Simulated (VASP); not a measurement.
# MnPSe3 in VASP: single point with LDA+U

Aim: the single point of MnPSe3 with LDA+U.

All numbers are computed with VASP 6.6.1; they aren't measurements. Logs are shortened: lines on timing, memory, paths and dates and some standing lists are left out, and cuts for length are marked.

**1. The cell of the first run**

The cell holds a slab with vacuum, 10 atoms: a = 6.400 Å, b = 6.400 Å, c = 18.405 Å, α = 90.00°, β = 90.00°, γ = 120.00°.

**2. Single point, LDA+U, collinear spin, ferromagnetic start**

INCAR reads:

```
SYSTEM = MnPSe3
  ALGO = Normal
  EDIFF = 1E-6
  ENCUT = 520
  ISIF = 2
  ISMEAR = -1
  ISPIN = 2
  LASPH = .TRUE.
  LCHARG = .TRUE.
  LDAU = .TRUE.
  LDAUJ = 0 0 0
  LDAUL = 2 -1 -1
  LDAUPRINT = 1
  LDAUTYPE = 2
  LDAUU = 4.8 0 0
  LELF = .TRUE.
  LMAXMIX = 4
  LORBIT = 11
  LREAL = .FALSE.
  LVHAR = .TRUE.
  LWAVE = .FALSE.
  MAGMOM = 4.5 4.5 0 0 0 0 0 0 0 0
  NBANDS = 51
  NELM = 150
  PREC = Accurate
  SIGMA = 0.06
```

KPOINTS reads:

```
k-points
0
G
  5 5 1
  0 0 0
```

POSCAR reads:

```
MnPSe3
1.0
    6.3995607700     -0.0000002890      0.0000000000
   -3.1997801350      5.5421823440      0.0000000000
    0.0000000000      0.0000000000     18.4045380000
Mn Se P
2 6 2
Direct
    0.9999996670      0.9999993330      0.5010700000
    0.6666663330      0.3333326670      0.4989300000
    0.3360193330      0.9982496670      0.5924920000
    0.6622303330      0.6639796670      0.5924920000
    0.0017493330      0.3377686670      0.5924920000
    0.3306466670      0.3350823330      0.4075080000
    0.0044356670      0.6693523330      0.4075080000
    0.6649166670      0.9955633330      0.4075080000
    0.3333330000      0.6666660000      0.4396900000
    0.3333330000      0.6666660000      0.5603100000
```

Potentials or basis: VASP PAW LDA potentials, release 64 (Mn_pv, Se, P).

The run is started by

```sh
$ cat potpaw_LDA.64/Mn_pv/POTCAR potpaw_LDA.64/Se/POTCAR potpaw_LDA.64/P/POTCAR > POTCAR
$ mpirun -np 1 vasp_std > vasp.out
```

OUTCAR:

```text
SYSTEM = MnPSe3
   EDIFF = 1E-6
   ENCUT = 520
   ISIF = 2
   ISMEAR = -1
   ISPIN = 2
   LASPH = .TRUE.
   LORBIT = 11
   LREAL = .FALSE.
   NELM = 150
   PREC = Accurate

 ion  position               nearest neighbor table
   1  1.000  1.000  0.501-   3 2.73   4 2.73   5 2.73   6 2.74   7 2.74   8 2.74
   2  0.667  0.333  0.499-   6 2.73   7 2.73   8 2.73   3 2.74   4 2.74   5 2.74
   3  0.336  0.998  0.592-  10 2.19   1 2.73   2 2.74
   4  0.662  0.664  0.592-  10 2.19   1 2.73   2 2.74
   5  0.002  0.338  0.592-  10 2.19   1 2.73   2 2.74
   6  0.331  0.335  0.408-   9 2.19   2 2.73   1 2.74
   7  0.004  0.669  0.408-   9 2.19   2 2.73   1 2.74
   8  0.665  0.996  0.408-   9 2.19   2 2.73   1 2.74
   9  0.333  0.667  0.440-   7 2.19   8 2.19   6 2.19  10 2.22
  10  0.333  0.667  0.560-   4 2.19   5 2.19   3 2.19   9 2.22

  LATTYP: Found a hexagonal cell.
 ALAT       =     6.3995607700
 C/A-ratio  =     2.8759064351

  Lattice vectors:

 A1 = (   6.3995607700,  -0.0000002890,   0.0000000000)
 A2 = (  -3.1997801350,   5.5421823440,   0.0000000000)
 A3 = (   0.0000000000,   0.0000000000,  18.4045380000)

Analysis of symmetry for initial positions (statically):
=====================================================================
 Subroutine PRICEL returns:
 Original cell was already a primitive cell.

 Routine SETGRP: Setting up the symmetry group for a
 hexagonal supercell.

 Subroutine GETGRP returns: Found  6 space group operations
 (whereof  3 operations were pure point group operations)
 out of a pool of 24 trial point group operations.

The static configuration has the point symmetry C_3 .
 The point group associated with its full space group is S_6 .

Analysis of symmetry for dynamics (positions and initial velocities):
=====================================================================
 Subroutine PRICEL returns:
 Original cell was already a primitive cell.

 Routine SETGRP: Setting up the symmetry group for a
 hexagonal supercell.

 Subroutine GETGRP returns: Found  6 space group operations
 (whereof  3 operations were pure point group operations)
 out of a pool of 24 trial point group operations.

The dynamic configuration has the point symmetry C_3 .
 The point group associated with its full space group is S_6 .

Analysis of structural, dynamic, and magnetic symmetry:
=====================================================================
 Subroutine PRICEL returns:
 Original cell was already a primitive cell.

 Routine SETGRP: Setting up the symmetry group for a
 hexagonal supercell.

 Subroutine GETGRP returns: Found  6 space group operations
 (whereof  3 operations were pure point group operations)
 out of a pool of 24 trial point group operations.

The overall configuration has the point symmetry C_3 .
 The point group associated with its full space group is S_6 .

 Subroutine INISYM returns: Found  6 space group operations
 (whereof  3 operations are pure point group operations),
 and found     1 'primitive' translations

----------------------------------------------------------------------------------------

                                     Primitive cell

  volume of cell :     652.7635

  direct lattice vectors                    reciprocal lattice vectors
     6.399560770 -0.000000289  0.000000000     0.156260728  0.090217164  0.000000000
    -3.199780135  5.542182344  0.000000000     0.000000008  0.180434342  0.000000000
     0.000000000  0.000000000 18.404538000     0.000000000  0.000000000  0.054334426

  length of vectors
     6.399560770  6.399560770 18.404538000     0.180434342  0.180434342  0.054334426
[... 152 lines left out ...]
  o =  0.9545  v =  0.1768 -0.2610 -0.0000  0.7950  0.5183  0.0000  0.0000  0.0000  0.0000  0.0000      0.0000  0.0000  0.0000  0.0000  0.0000  0.0000  0.0000  0.0000  0.0000  0.0000

atom =   2  type =  1  l = 2

 onsite density matrix

spin component  1

  0.9363 -0.0119  0.0000  0.0001 -0.0000
 -0.0119  0.9467 -0.0000 -0.0000  0.0001
  0.0000 -0.0000  0.9326 -0.0000 -0.0000
  0.0001 -0.0000 -0.0000  0.9467  0.0119
 -0.0000  0.0001 -0.0000  0.0119  0.9363

spin component  2

  0.0339 -0.0343  0.0000  0.0003  0.0000
 -0.0343  0.0641 -0.0000 -0.0000  0.0003
  0.0000 -0.0000  0.0152 -0.0000 -0.0000
  0.0003 -0.0000 -0.0000  0.0641  0.0343
  0.0000  0.0003 -0.0000  0.0343  0.0339

 occupancies and eigenvectors

  o =  0.0115  v =  0.0000  0.0000  0.0000  0.0000  0.0000 -0.7929 -0.5194  0.0000 -0.1706  0.2691      0.0000  0.0000  0.0000  0.0000  0.0000  0.0000  0.0000  0.0000  0.0000  0.0000
  o =  0.0115  v =  0.0000  0.0000  0.0000  0.0000  0.0000  0.2691  0.1706  0.0000 -0.5194  0.7929      0.0000  0.0000  0.0000  0.0000  0.0000  0.0000  0.0000  0.0000  0.0000  0.0000
  o =  0.0152  v =  0.0000  0.0000  0.0000  0.0000  0.0000  0.0000  0.0000  1.0000  0.0000 -0.0000      0.0000  0.0000  0.0000  0.0000  0.0000  0.0000  0.0000  0.0000  0.0000  0.0000
  o =  0.0864  v =  0.0000  0.0000  0.0000  0.0000  0.0000 -0.5177  0.7956 -0.0000  0.2612  0.1756      0.0000  0.0000  0.0000  0.0000  0.0000  0.0000  0.0000  0.0000  0.0000  0.0000
  o =  0.0864  v =  0.0000  0.0000  0.0000  0.0000  0.0000  0.1756 -0.2612 -0.0000  0.7956  0.5177      0.0000  0.0000  0.0000  0.0000  0.0000  0.0000  0.0000  0.0000  0.0000  0.0000
  o =  0.9285  v =  0.7919  0.5203 -0.0000  0.1708 -0.2701  0.0000  0.0000  0.0000  0.0000  0.0000      0.0000  0.0000  0.0000  0.0000  0.0000  0.0000  0.0000  0.0000  0.0000  0.0000
  o =  0.9285  v =  0.2701  0.1708  0.0000 -0.5203  0.7919  0.0000  0.0000  0.0000  0.0000  0.0000      0.0000  0.0000  0.0000  0.0000  0.0000  0.0000  0.0000  0.0000  0.0000  0.0000
  o =  0.9326  v =  0.0000  0.0000  1.0000  0.0000 -0.0000  0.0000  0.0000  0.0000  0.0000  0.0000      0.0000  0.0000  0.0000  0.0000  0.0000  0.0000  0.0000  0.0000  0.0000  0.0000
  o =  0.9545  v = -0.5183  0.7950 -0.0000  0.2610  0.1768  0.0000  0.0000  0.0000  0.0000  0.0000      0.0000  0.0000  0.0000  0.0000  0.0000  0.0000  0.0000  0.0000  0.0000  0.0000
  o =  0.9545  v =  0.1768 -0.2610 -0.0000  0.7950  0.5183  0.0000  0.0000  0.0000  0.0000  0.0000      0.0000  0.0000  0.0000  0.0000  0.0000  0.0000  0.0000  0.0000  0.0000  0.0000

 number of electron      71.9999982 magnetization       9.9999525

 Free energy of the ion-electron system (eV)
  ---------------------------------------------------
  ext. energy  EPLUGINS =         0.00000000
  ---------------------------------------------------
  free energy    TOTEN  =       -54.49469653 eV

  energy without entropy =      -54.49464272  energy(sigma->0) =      -54.49466963

 E-fermi :  -1.7790     XC(G=0):  -3.9798

 val. band max:       -2.2941561475   @ k =   0.4000   0.2000   0.0000
 cond. band min:      -1.2657991162   @ k =   0.4000   0.2000   0.0000
 fundamental gap:      1.0283570313
 Fermi energy:        -1.7790496594

 spin component 1

 k-point     1 :       0.0000    0.0000    0.0000
  band No.  band energies     occupation
      1     -52.1391      1.00000
      2     -52.1391      1.00000
      3     -52.1364      1.00000
      4     -52.1364      1.00000
      5     -52.1081      1.00000
      6     -52.1076      1.00000
[... 244 lines left out ...]
     47       0.8828      0.00000
     48       1.5346      0.00000
 Fermi energy:        -1.7790496594

 spin component 2

 k-point     1 :       0.0000    0.0000    0.0000
  band No.  band energies     occupation
      1     -47.6856      1.00000
      2     -47.6856      1.00000
      3     -47.6818      1.00000
      4     -47.6818      1.00000
      5     -47.6571      1.00000
      6     -47.6563      1.00000
[... 244 lines left out ...]
     47       2.0864      0.00000
     48       2.2673      0.00000
 [bands above 48 left out]

------------------------ aborting loop because EDIFF is reached ----------------------------------------

  FORCE on cell =-STRESS in cart. coord.  units (eV):
  Direction    XX          YY          ZZ          XY          YZ          ZX
  --------------------------------------------------------------------------------------
  -------------------------------------------------------------------------------------
  Total       -3.0307403     -3.0307403     -1.2442971     -0.0000000      0.0000000      0.0000000
  in kB       -7.4388092     -7.4388092     -3.0540687     -0.0000001      0.0000000      0.0000000
  external PRESSURE =      -5.9772291 kB  Pullay stress =       0.0000000 kB

 VOLUME and BASIS-vectors are now :
 -----------------------------------------------------------------------------
  energy-cutoff  :      520.00
  volume of cell :      652.76
      direct lattice vectors                 reciprocal lattice vectors
     6.399560770 -0.000000289  0.000000000     0.156260728  0.090217164  0.000000000
    -3.199780135  5.542182344  0.000000000     0.000000008  0.180434342  0.000000000
     0.000000000  0.000000000 18.404538000     0.000000000  0.000000000  0.054334426

 POSITION                                       TOTAL-FORCE (eV/Angst)
 -----------------------------------------------------------------------------------
      3.19978      5.54218      9.22196        -0.000000      0.000000     -0.007744
      3.19978      1.84739      9.18258        -0.000000      0.000000      0.007744
     -1.04380      5.53248     10.90454        -0.038875      0.063128     -0.098335
      2.11339      3.67990     10.90454         0.074108      0.002103     -0.098335
     -1.06959      1.87198     10.90454        -0.035233     -0.065231     -0.098335
      1.04380      1.85709      7.50000         0.038875     -0.063128      0.098335
     -2.11339      3.70967      7.50000        -0.074108     -0.002103      0.098335
      1.06959      5.51759      7.50000         0.035233      0.065231      0.098335
      0.00000      3.69478      8.09229        -0.000000      0.000000      0.096905
      0.00000      3.69478     10.31225        -0.000000      0.000000     -0.096905
 -----------------------------------------------------------------------------------
    total drift:                               -0.000000      0.014815     -0.005343

  FREE ENERGIE OF THE ION-ELECTRON SYSTEM (eV)
  ---------------------------------------------------
  free  energy   TOTEN  =       -54.4946965307 eV

  energy  without entropy=      -54.4946427237  energy(sigma->0) =      -54.49466963

 total charge

# of ion       s       p       d       tot
------------------------------------------
    1        0.240   6.175   4.892  11.307
    2        0.240   6.175   4.892  11.307
    3        1.480   2.341   0.041   3.862
    4        1.480   2.341   0.041   3.862
    5        1.480   2.341   0.041   3.862
    6        1.480   2.341   0.041   3.862
    7        1.480   2.341   0.041   3.862
    8        1.480   2.341   0.041   3.862
    9        1.018   1.395   0.000   2.413
   10        1.018   1.395   0.000   2.413
--------------------------------------------------
tot         11.396  29.185  10.032  50.612

 magnetization (x)

# of ion       s       p       d       tot
------------------------------------------
    1        0.032   0.025   4.477   4.534
    2        0.032   0.025   4.477   4.534
    3        0.005   0.022   0.004   0.031
    4        0.005   0.022   0.004   0.031
    5        0.005   0.022   0.004   0.031
    6        0.005   0.022   0.004   0.031
    7        0.005   0.022   0.004   0.031
    8        0.005   0.022   0.004   0.031
    9        0.001   0.015   0.000   0.016
   10        0.001   0.015   0.000   0.016
--------------------------------------------------
tot          0.098   0.215   8.975   9.289
```

Wall time 15 min (1 thread of Intel Xeon Platinum 8259CL at 2.50GHz (Skylake/Cascade Lake), shared host); peak memory 0.7 GiB.

Results:

```yaml
Free_energy: -54.4947 eV
Largest_force: 0.123 eV/Å
Band_gap_on_the_k_mesh: 1.03 eV
Net_moment: 10.00 μB per cell
Site_moments: Mn +4.53; Se +0.03; P +0.02 μB
Valence_electrons_inside_the_program's_atomic_spheres: Mn 11.31; Se 3.86; P 2.41
```

Forces in eV/Å, atoms in the order of the input:
```
Mn   0.000  0.000 -0.008
Mn   0.000  0.000  0.008
Se  -0.039  0.063 -0.098
Se   0.074  0.002 -0.098
Se  -0.035 -0.065 -0.098
Se   0.039 -0.063  0.098
Se  -0.074 -0.002  0.098
Se   0.035  0.065  0.098
P    0.000  0.000  0.097
P    0.000  0.000 -0.097
```

Eigenvalues of the final occupation matrices:
| site | spin | trace | eigenvalues |
| --- | --- | --- | --- |
| site 1 d | 1 | 4.70 | 0.93 0.93 0.93 0.95 0.95 |
| site 1 d | 2 | 0.21 | 0.01 0.01 0.02 0.09 0.09 |
| site 2 d | 1 | 4.70 | 0.93 0.93 0.93 0.95 0.95 |
| site 2 d | 2 | 0.21 | 0.01 0.01 0.02 0.09 0.09 |

Caveat: there is no dipole correction, which matters where the two faces differ; the run started ferromagnetic, and an antiferromagnetic order may lie lower in energy. The state reached can hang on the start; a lower one may exist.
